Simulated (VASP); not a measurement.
All values below come from PBE GGA, VASP's PBE PAW potentials (set 64) (plane waves; VASP).

The input files of a VASP run:

KPOINTS:
```
kpoints
0
G
4 3 3
```

**INCAR**
```
SYSTEM = PI2
PREC = Accurate
ENCUT = 400
EDIFF = 1E-6
NELM = 100
ALGO = Normal
LREAL = .FALSE.
LASPH = .TRUE.
ISMEAR = 0
SIGMA = 0.05
GGA = PE
LMAXMIX = 4
LWAVE = .FALSE.
LCHARG = .FALSE.
IBRION = 2
ISIF = 3
NSW = 60
EDIFFG = -0.02
```

File POSCAR:
```
PI2
1
    5.1986123368     0.1294141227    -0.0921748035
    1.3806572422     7.5928291956    -0.0785065314
    2.2637145905     0.9756220912     7.1586212978
P I
2 4
Direct
  0.5839245338   0.1286968828   0.9667973011
  0.4160754662   0.8713031172   0.0332026989
  0.4444653348   0.2210020649   0.6717262815
  0.5555346652   0.7789979351   0.3282737185
  0.2011670228   0.2898034359   0.1921794953
  0.7988329772   0.7101965641   0.8078205047
```

POTCAR, in this order: P I (PBE.64 set). Program: vasp_std.

The resulting files:

OUTCAR:
```
 ion  position               nearest neighbor table
   1  0.584  0.129  0.967-   2 2.25   3 2.49   5 2.49
   2  0.416  0.871  0.033-   1 2.25   4 2.49   6 2.49
   3  0.444  0.221  0.672-   1 2.49
   4  0.556  0.779  0.328-   2 2.49
   5  0.201  0.290  0.192-   1 2.49
   6  0.799  0.710  0.808-   2 2.49
  LATTYP: Found a triclinic cell.
 ALAT       =     5.2010397458
 B/A-ratio  =     1.6118486479
 C/A-ratio  =     1.4556966339
 COS(alpha) =     0.0199058095
 COS(beta)  =     0.2853027646
 COS(gamma) =     0.4330887469
 Subroutine PRICEL returns:
 Original cell was already a primitive cell.
 Subroutine GETGRP returns: Found  2 space group operations
The static configuration has the point symmetry S_2 .
The dynamic configuration has the point symmetry S_2 .
 Subroutine INISYM returns: Found  2 space group operations
 Subroutine IBZKPT returns following result:
 Found     19 irreducible k-points:

 Following reciprocal coordinates:
            Coordinates               Weight
  0.000000  0.000000  0.000000      1.000000
  0.250000 -0.000000 -0.000000      2.000000
  0.500000 -0.000000 -0.000000      1.000000
  0.000000  0.333333  0.000000      2.000000
  0.250000  0.333333  0.000000      2.000000
  0.500000  0.333333 -0.000000      2.000000
 -0.250000  0.333333  0.000000      2.000000
 -0.000000  0.000000  0.333333      2.000000
  0.250000  0.000000  0.333333      2.000000
  0.500000  0.000000  0.333333      2.000000
 -0.250000  0.000000  0.333333      2.000000
  0.000000  0.333333  0.333333      2.000000
  0.250000  0.333333  0.333333      2.000000
  0.500000  0.333333  0.333333      2.000000
 -0.250000  0.333333  0.333333      2.000000
 -0.000000 -0.333333  0.333333      2.000000
  0.250000 -0.333333  0.333333      2.000000
  0.500000 -0.333333  0.333333      2.000000
 -0.250000 -0.333333  0.333333      2.000000
   k-points           NKPTS =     19   k-points in BZ     NKDIM =     19   number of bands    NBANDS=     23
   number of dos      NEDOS =    301   number of ions     NIONS =      6
   total plane-waves  NPLWV =  90000
   dimension x,y,z NGX =    36 NGY =   50 NGZ =   50
   dimension x,y,z NGXF=    72 NGYF=  100 NGZF=  100
   ions per type =               2   4
   PREC   = accura    normal or accurate (medium, high low for compatibility)
   ISTART =      0    job   : 0-new  1-cont  2-samecut
   ICHARG =      2    charge: 1-file 2-atom 10-const
   ISPIN  =      1    spin polarized calculation?
   LNONCOLLINEAR =      F non collinear calculations
   LSORBIT =      F    spin-orbit coupling
   INIWAV =      1    electr: 0-lowe 1-rand  2-diag
   ENCUT  =  400.0 eV  29.40 Ry    5.42 a.u.   8.48 12.59 12.35*2*pi/ulx,y,z
   NELM   =    100;   NELMIN=  2; NELMDL= -5     # of ELM steps
   EDIFF  = 0.1E-05   stopping-criterion for ELM
   LREAL  =      F    real-space projection
   NLSPLINE    = F    spline interpolate recip. space projectors
   LMAXMIX     =    4 max onsite mixed and CHGCAR
   VOSKOWN=      0    Vosko Wilk Nusair interpolation
   EDIFFG = -.2E-01   stopping-criterion for IOM
   NSW    =     60    number of steps for IOM
   NBLOCK =      1;   KBLOCK =     60    inner block; outer block
   IBRION =      2    ionic relax: 0-MD 1-quasi-New 2-CG
   NFREE  =      1    steps in history (QN), initial steepest desc. (CG)
   ISIF   =      3    stress and relaxation
   ISYM   =      2    0-nonsym 1-usesym 2-fastsym
   TEIN   =    0.0    initial temperature
   TEBEG  =    0.0;   TEEND  =   0.0 temperature during run
   SMASS  =  -3.00    Nose mass-parameter (am)
   PSTRESS=    0.0 pullay stress
...
```

### OSZICAR
```
       N       E                     dE             d eps       ncg     rms          rms(c)
DAV:   1     0.213363947319E+03    0.21336E+03   -0.12216E+04   874   0.105E+03
DAV:   2     0.120334050191E+01   -0.21216E+03   -0.20951E+03  1234   0.189E+02
DAV:   3    -0.170128773856E+02   -0.18216E+02   -0.18173E+02  1063   0.641E+01
DAV:   4    -0.174699755129E+02   -0.45710E+00   -0.45637E+00  1300   0.118E+01
DAV:   5    -0.174748115952E+02   -0.48361E-02   -0.48333E-02  1068   0.135E+00    0.111E+01
DAV:   6    -0.173318191445E+02    0.14299E+00   -0.11937E-01  1098   0.173E+00    0.702E+00
DAV:   7    -0.172863216361E+02    0.45498E-01   -0.24051E-01  1014   0.247E+00    0.615E-01
DAV:   8    -0.172843314457E+02    0.19902E-02   -0.24974E-02  1105   0.878E-01    0.263E-01
DAV:   9    -0.172846380671E+02   -0.30662E-03   -0.11804E-03  1103   0.181E-01    0.147E-01
DAV:  10    -0.172849126654E+02   -0.27460E-03   -0.22217E-04  1169   0.866E-02    0.511E-02
DAV:  11    -0.172850050349E+02   -0.92369E-04   -0.96130E-05  1021   0.554E-02    0.190E-02
DAV:  12    -0.172850124684E+02   -0.74336E-05   -0.94219E-06  1119   0.179E-02    0.975E-03
DAV:  13    -0.172850158422E+02   -0.33738E-05   -0.39881E-06   989   0.120E-02    0.344E-03
DAV:  14    -0.172850160620E+02   -0.21976E-06   -0.29822E-07   752   0.343E-03
   1 F= -.17285016E+02 E0= -.17285016E+02  d E =-.172850E+02
```

**OUTCAR**
```
------------------------ aborting loop because EDIFF is reached ----------------------------------------
  FORCE on cell =-STRESS in cart. coord.  units (eV):
  Direction    XX          YY          ZZ          XY          YZ          ZX
  --------------------------------------------------------------------------------------
  Total        0.0150459     -0.0074007     -0.0388729     -0.0232278      0.0028714     -0.0008842
  in kB        0.0851441     -0.0418800     -0.2199800     -0.1314452      0.0162493     -0.0050037
  external PRESSURE =      -0.0589053 kB  Pullay stress =       0.0000000 kB
  volume of cell :      283.12
      direct lattice vectors                 reciprocal lattice vectors
     5.198612337  0.129414123 -0.092174803     0.192251633 -0.035536968 -0.055951022
     1.380657242  7.592829196 -0.078506531    -0.003589803  0.132181447 -0.016879346
     2.263714590  0.975622091  7.158621298     0.002436074  0.000992020  0.138786164
 POSITION                                       TOTAL-FORCE (eV/Angst)
 -----------------------------------------------------------------------------------
      5.40184      1.99597      6.85701         0.000892     -0.014988      0.005639
      3.44115      6.70190      0.13093        -0.000892      0.014988     -0.005639
      4.13633      2.39090      4.75032        -0.004939     -0.000396     -0.004798
      4.70666      6.30696      2.23762         0.004939      0.000396      0.004798
      1.88095      2.41396      1.33445         0.001422     -0.008069      0.006005
      6.96204      6.28391      5.65349        -0.001422      0.008069     -0.006005
 -----------------------------------------------------------------------------------
    total drift:                                0.000000      0.000000      0.000000
  FREE ENERGIE OF THE ION-ELECTRON SYSTEM (eV)
  ---------------------------------------------------
  free  energy   TOTEN  =       -17.2850160620 eV

  energy  without entropy=      -17.2850160620  energy(sigma->0) =      -17.28501606

 reached required accuracy - stopping structural energy minimisation
```
(Selected blocks of OUTCAR.)

Without a dispersion term in the relaxation, distances and binding between the weakly bound layers, chains or molecules are unreliable, and so is what depends on them.

The structure comes from a measured PI2 entry of the Crystallography Open Database, whose conditions weren't checked. It was relaxed first, which changed the volume by +30 %. The start is the result of an earlier pass.
